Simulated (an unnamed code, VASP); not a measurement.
**SiCCl2 in VASP and in the unnamed code**

INCAR

```
  ALGO = Normal
  DIPOL = 0.5 0.5 0.497
  EDIFF = 1E-6
  ENCUT = 520
  GGA = PE
  IDIPOL = 3
  ISIF = 2
  ISMEAR = 0
  IVDW = 12
  LASPH = T
  LCHARG = F
  LDIPOL = T
  LREAL = F
  LWAVE = F
  NBANDS = 19
  NELM = 60
  PREC = Accurate
  SIGMA = 0.02
```

KPOINTS

```
k-points
0
Gamma
  9 9 1
```

The input POSCAR:

```
SiCCl2
1.0
    3.0870000000      0.0000000000      0.0000000000
   -1.5435000000      2.6734204215      0.0000000000
    0.0000000000      0.0000000000     32.0000000000
C Si Cl
1 1 2
Direct
    0.3333333333      0.6666666667      0.5072034934
    0.6666666667      0.3333333333      0.4904679315
    0.3333333333      0.6666666667      0.5631871210
    0.6666666667      0.3333333333      0.4280621210
```

Input for the unnamed code:

```yaml
crystal:
  lattice:
    - [3.087, 0.0, 0.0]
    - [-1.5435, 2.6734204215, 0.0]
    - [0.0, 0.0, 32.0]
  atoms:
    - { symbol: C, position: [0.3333333333, 0.6666666667, 0.5072034934] }
    - { symbol: Si, position: [0.6666666667, 0.3333333333, 0.4904679315] }
    - { symbol: Cl, position: [0.3333333333, 0.6666666667, 0.563187121] }
    - { symbol: Cl, position: [0.6666666667, 0.3333333333, 0.428062121] }
  periodic: [true, true, false]
basis:
  ecutwfc: 420
kpoints:
  mp_grid: { grid: [9, 9, 1] }
hamiltonian:
  xc: pbe
  dispersion: d3bj
scf:
  occupations: { method: gaussian, width: 0.02 }
output:
  forces: true
  stress: true
  eigenvalues: true
```

Alike in both runs: task single point; functional PBE; dispersion D3(BJ); k mesh 9 × 9 × 1; occupations gaussian, width 0.02 eV; no spin polarisation.

|  | VASP | unnamed code |
| --- | --- | --- |
| version | VASP 6.6.1 | unnamed code |
| potentials or method | VASP PAW PBE potentials, release 64 (C, Si, Cl) | scalar-relativistic, plane waves, PAW |
| plane-wave cutoff (eV) | 520 | 420 |
| valence electrons in the cell | 22 | 22 |

The unnamed code gave:

* gap on the k mesh at the Fermi level (eV): 2.01
* least direct gap on the mesh (eV): 2.01
* rms of the force components (eV/Å): 0.362

Question: Estimate VASP's values.

Answer: gap on the k mesh at the Fermi level (eV): 2.04; least direct gap on the mesh (eV): 2.04; rms of the force components (eV/Å): 0.342.

Atom by atom the forces differ by 0.046 eV/Å (rms over components). The functional is the same, so the differences come from potentials, cutoffs and numerics.

Time and hardware:

|  | VASP | unnamed code |
| --- | --- | --- |
| wall time | not given | 9.2 s |
| run on | 1 core | 1 thread |
| processor | Intel Xeon Platinum 8488C (Sapphire Rapids) | Intel Xeon Platinum 8375C (Ice Lake) |
| launch command | `mpirun -np 1 vasp_std > vasp.out` | `dft run input.yaml --threads 1 --pin off --max-ram 3072MiB --backend cpu --events-out ev --progress --plain --runs-dir out` |

Each run was timed once on a shared host, so it is rough. A time includes anything else that the run computed. The unnamed code was a development build. These times show the scale of the cost.
